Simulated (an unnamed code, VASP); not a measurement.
## Two plane-wave programs on Mg8Si4H4CO16

```
CELL_PARAMETERS angstrom
4.75600 0.00000 0.00000
0.00000 5.98000 0.00000
0.00000 0.00000 26.64766
ATOMIC_POSITIONS crystal
Mg 0.00000 0.00000 0.40424
Mg 0.50780 0.00778 0.59605
Mg 0.00000 0.50000 0.40424
Mg 0.50780 0.49209 0.59603
Mg 0.99699 0.24994 0.51127
Mg 0.48976 0.75000 0.48865
Mg 0.03513 0.74993 0.66711
Mg 0.50850 0.25000 0.31898
Si 0.42650 0.25000 0.44025
Si 0.92494 0.74994 0.55726
Si 0.57350 0.75000 0.36824
Si 0.08471 0.24993 0.63450
O 0.76590 0.25000 0.43933
O 0.26538 0.74995 0.56116
O 0.23410 0.75000 0.36916
O 0.74726 0.24994 0.62899
O 0.23253 0.24992 0.57682
O 0.72160 0.75000 0.42450
O 0.76717 0.74994 0.61405
O 0.27840 0.25000 0.38398
O 0.27750 0.03310 0.46671
O 0.77622 0.96891 0.53147
O 0.72250 0.53310 0.34177
O 0.22289 0.47481 0.66014
O 0.72250 0.96690 0.34177
O 0.22286 0.02506 0.66015
O 0.27750 0.46690 0.46671
O 0.77622 0.53096 0.53147
C 0.69180 0.74943 0.73883
H 0.56313 0.74953 0.77291
H 0.91191 0.74880 0.75188
H 0.63979 0.90157 0.71749
H 0.63873 0.59781 0.71738
```

Alike in both runs: task single point; functional LDA; k mesh 4 × 3 × 1; occupations gaussian, width 0.02 eV; no spin polarisation.

```csv
,VASP,unnamed code
version,VASP 6.6.1,unnamed code
potentials or method,"VASP PAW LDA potentials, release 64 (Mg, Si, O, C, H)","scalar-relativistic, plane waves, PAW"
plane-wave cutoff (eV),520,420
valence electrons in the cell,136,200
```

|  | VASP | unnamed code | unnamed code less VASP |
| --- | --- | --- | --- |
| gap on the k mesh at the Fermi level (eV) | 1.96 | 2.01 | +0.044 |
| least direct gap on the mesh (eV) | 2.06 | 2.10 | +0.041 |
| rms of the force components (eV/Å) | 0.542 | 0.529 | -0.0133 |

Atom by atom the forces differ by 0.046 eV/Å (rms over components). The two sets of potentials don't hold the same shells in valence.

Time and hardware:

- unnamed code: 12 s of wall time on 8 threads of an Arm Neoverse V2, started by `dft run input.yaml --threads 8 --pin off --max-ram 12288MiB --backend cpu --events-out ev --progress --plain --runs-dir out`.

Each run was timed once on a shared host, so it is rough. A run may also have computed things that aren't shown. The unnamed code was a development build. These times show the scale of the cost.
